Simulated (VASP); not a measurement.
**HfTe2: single point with r2SCAN**

HfTe2, a slab with vacuum:

```
CELL_PARAMETERS angstrom
4.02919 0.00000 0.00000
-2.01460 3.48938 0.00000
0.00000 0.00000 31.35191
ATOMIC_POSITIONS crystal
Hf 0.00000 0.00000 0.28706
Te 0.33333 0.66667 0.34205
Te 0.66667 0.33333 0.23208
```

The cell was built by a generator and needn't be a form met in nature.

| Quantity | Value |
| --- | --- |
| Program | VASP 6.6.1 |
| Task | single point |
| Functional | r2SCAN |
| Potentials or basis | VASP PAW PBE potentials, release 64 (Hf_pv, Te) |
| Cutoff | 520 eV |
| k mesh | 6 × 6 × 1 |
| Occupations | fermi-dirac, width 0.02 eV |
| Spin | no spin polarisation |
| Dipole correction | yes |
| Further INCAR settings | ALGO = Normal; EDIFF = 1e-06; NBANDS = 18 |

```json
{
  "Largest force": "0.037 eV/Å",
  "Band gap on the k mesh": "0.13 eV, indirect (least direct gap 0.86 eV)",
  "Ionisation potential of the upper face": "4.88 eV"
}
```

Forces in eV/Å, atoms in the order of the input:
```
Hf   0.000  0.000  0.000
Te   0.000  0.000 -0.037
Te   0.000  0.000  0.037
```

Levels at points of the mesh, in eV from the valence-band top:
| k point | band 9 | band 10 | band 11 | band 12 | band 13 | band 14 |
| --- | --- | --- | --- | --- | --- | --- |
| (0.00, 0.00, 0.00) | -1.47 | 0.00 | 0.00 | 0.86 | 0.86 | 1.18 |
| (0.50, 0.00, 0.00) | -2.58 | -2.03 | -1.46 | 0.13 | 2.30 | 2.35 |

Wall time 16 min on 1 thread of Intel(R) Xeon(R) Platinum 8375C CPU @ 2.90GHz (Ice Lake), with other jobs on the host, peak memory 0.56 GiB.

Caveat: the PAW data sets were made with another functional, which shifts forces and pressure a little; spin-orbit coupling is left out, which moves the levels of the heavy elements. r2SCAN opens gaps a little over a GGA but as a rule still falls short of measured ones.
